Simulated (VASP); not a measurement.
Level of theory: PBE GGA, VASP's PBE PAW potentials (set 64) (plane waves; VASP).

Input for VASP

INCAR:
```
SYSTEM = MoC
PREC = Accurate
ENCUT = 520
EDIFF = 1E-7
NELM = 100
ALGO = Normal
LREAL = .FALSE.
LASPH = .TRUE.
ISMEAR = 0
SIGMA = 0.05
GGA = PE
LMAXMIX = 4
LWAVE = .FALSE.
LCHARG = .FALSE.
LORBIT = 11
ICHARG = 11
```

**POSCAR**
```
MoC
1
    2.9140582595     0.0000000000     0.0000000000
   -1.4570291298     2.5236486797    -0.0000000000
    0.0000000000     0.0000000000     5.7223951143
Mo C
2 2
Direct
  0.0000000000   0.0000000000   0.0000000000
  0.0000000000   0.0000000000   0.5000000000
  0.3333330000   0.6666670000   0.2500000000
  0.6666670000   0.3333330000   0.7500000000
```

KPOINTS:
```
k-points along high-symmetry lines
10
Line-mode
Reciprocal
  0.000000   0.000000   0.000000 ! GAMMA
  0.500000   0.000000   0.000000 ! M

  0.500000   0.000000   0.000000 ! M
  0.333333   0.333333   0.000000 ! K

  0.333333   0.333333   0.000000 ! K
  0.000000   0.000000   0.000000 ! GAMMA

  0.000000   0.000000   0.000000 ! GAMMA
  0.000000   0.000000   0.500000 ! A

  0.000000   0.000000   0.500000 ! A
  0.500000   0.000000   0.500000 ! L

  0.500000   0.000000   0.500000 ! L
  0.333333   0.333333   0.500000 ! H

  0.333333   0.333333   0.500000 ! H
  0.000000   0.000000   0.500000 ! A

  0.500000   0.000000   0.500000 ! L
  0.500000   0.000000   0.000000 ! M

  0.333333   0.333333   0.500000 ! H
  0.333333   0.333333   0.000000 ! K
```

POTCAR, in this order: Mo_sv C (PBE.64 set). Program: vasp_std. Read from the step before: CHGCAR.

The run wrote:

File OSZICAR:
```
       N       E                     dE             d eps       ncg     rms          rms(c)
DAV:   1     0.326881071453E+03    0.32688E+03   -0.21699E+04  3976   0.169E+03
DAV:   2    -0.266687666169E+02   -0.35355E+03   -0.34749E+03  4502   0.475E+02
DAV:   3    -0.389290185327E+02   -0.12260E+02   -0.11855E+02  5376   0.780E+01
DAV:   4    -0.391035043231E+02   -0.17449E+00   -0.17375E+00  4390   0.851E+00
DAV:   5    -0.391078733381E+02   -0.43690E-02   -0.43667E-02  5054   0.111E+00
DAV:   6    -0.391079792675E+02   -0.10593E-03   -0.10592E-03  4648   0.149E-01
DAV:   7    -0.391079818067E+02   -0.25392E-05   -0.25404E-05  5190   0.207E-02
DAV:   8    -0.391079818667E+02   -0.59998E-07   -0.59492E-07  3370   0.271E-03
   1 F= -.39107982E+02 E0= -.39106439E+02  d E =-.308587E-02
```

### OUTCAR
```
 val. band max:       11.7562892946   @ k =   0.1111   0.0000   0.0000

 cond. band min:      11.7837280172   @ k =   0.0370   0.0370   0.5000



 k-point     1 :       0.0000    0.0000    0.0000
  band No.  band energies     occupation
      1     -49.4961      2.00000
      2     -49.4242      2.00000
      3     -23.9731      2.00000
      4     -23.2355      2.00000
      5     -23.2015      2.00000
      6     -23.2015      2.00000
      7     -23.1352      2.00000
      8     -23.1351      2.00000
      9      -1.5368      2.00000
     10       1.4848      2.00000
     11       4.5508      2.00000
     12       7.6962      2.00000
     13       7.9440      2.00000
     14       7.9441      2.00000
     15      10.7333      2.00000
     16      10.7334      2.00000
     17      11.2045      2.00000
     18      11.3581      2.00000
     19      11.3581      2.00000
     20      12.9419      0.00000
     21      12.9419      0.00000
     22      13.8920      0.00000

 k-point     2 :       0.0556    0.0000    0.0000
  band No.  band energies     occupation
      1     -49.4928      2.00000
      2     -49.4210      2.00000
      3     -23.9674      2.00000
      4     -23.2319      2.00000
      5     -23.2284      2.00000
      6     -23.2075      2.00000
      7     -23.1602      2.00000
      8     -23.1407      2.00000
      9      -1.4626      2.00000
     10       1.4471      2.00000
     11       4.6522      2.00000
     12       7.7401      2.00000
     13       7.9197      2.00000
     14       7.9828      2.00000
     15      10.1289      2.00000
     16      10.8209      2.00000
     17      11.0789      2.00000
     18      11.1554      2.00000
     19      11.5923      2.00000
     20      13.0439      0.00000
     21      13.1735      0.00000
     22      13.8714      0.00000

 k-point     3 :       0.1111    0.0000    0.0000
  band No.  band energies     occupation
      1     -49.4831      2.00000
      2     -49.4116      2.00000
...
```

The density is held fixed in this step, so its total energy and stress have no physical meaning.

The structure was generated: MoC was put into the NiAs type type (P6_3/mmc), which need not be its known phase. It was relaxed first, which changed the volume by -29 %.
